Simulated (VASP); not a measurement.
Here is a VASP 6.6.1 calculation.

The input INCAR:

```
ALGO = Normal ; EDIFF = 1E-7
EDIFFG = -0.04 ; ENCUT = 600
GGA = PE ; GGA_COMPAT = F
IBRION = 2 ; ISIF = 3
ISMEAR = 0 ; LASPH = T
LCHARG = F ; LMAXMIX = 6
LREAL = F ; LWAVE = F
NELM = 200 ; NELMIN = 4
NSW = 90 ; PREC = Accurate
SIGMA = 0.1
```

File KPOINTS:

```
k-points
0
Gamma
  4 4 6
```

POSCAR

```
Sm3F2
1.0
    6.0688441500      0.0000000000      0.0000000000
    0.0000000000      6.0688441500      0.0000000000
    0.0000000000      0.0000000000      3.4433178400
Sm F
3 2
Direct
    0.5000000000      0.0000000000      0.5000000000
    0.0000000000      0.5000000000      0.5000000000
    0.5000000000      0.5000000000      0.5000000000
    0.0000000000      0.0000000000      0.3397875400
    0.0000000000      0.0000000000      0.6602124600
```

Potentials or basis: VASP PAW PBE potentials, release 64 (Sm_3, F), 4f in core.

The run is started by

```sh
$ cat potpaw_PBE.64/Sm_3/POTCAR potpaw_PBE.64/F/POTCAR > POTCAR
$ mpirun -np 1 vasp_std > vasp.out
```

**Question.** Estimate the space group after relaxing (to 0.1 Å).

**Answer.** P4/mmm (No. 123).

**Question.** Estimate the relaxed cell.

**Answer.** a = 5.326 Å, b = 5.326 Å, c = 4.567 Å, α = 90.00°, β = 90.00°, γ = 90.00°.

Forces in eV/Å, atoms in the order of the input:
```
Sm   0.000  0.000  0.000
Sm   0.000  0.000  0.000
Sm   0.000  0.000  0.000
F    0.000  0.000 -0.010
F    0.000  0.000  0.010
```

Caveat: the standard files for N, O and F lose accuracy on very short bonds; the electronic state changed during the relaxation; a cell axis changed by over 15 % at a fixed basis, so the end point is rough; spin-orbit coupling is left out, which moves the levels of the heavy elements; the 4f electrons are frozen in the core, so they carry no moment and show no levels; an odd number of electrons without spin polarisation forces a metal; a magnetic or distorted state may lie lower; the run has no spin polarisation. Spin polarisation is off, so any magnetic state and its effect on volume and gap are missing.

Time and hardware: the PBE cell relaxation behind this (5 atoms in its input) took 13 min of wall time on one MPI rank of Intel Xeon 6975P-C (Granite Rapids). The host was shared, so the time is rough.
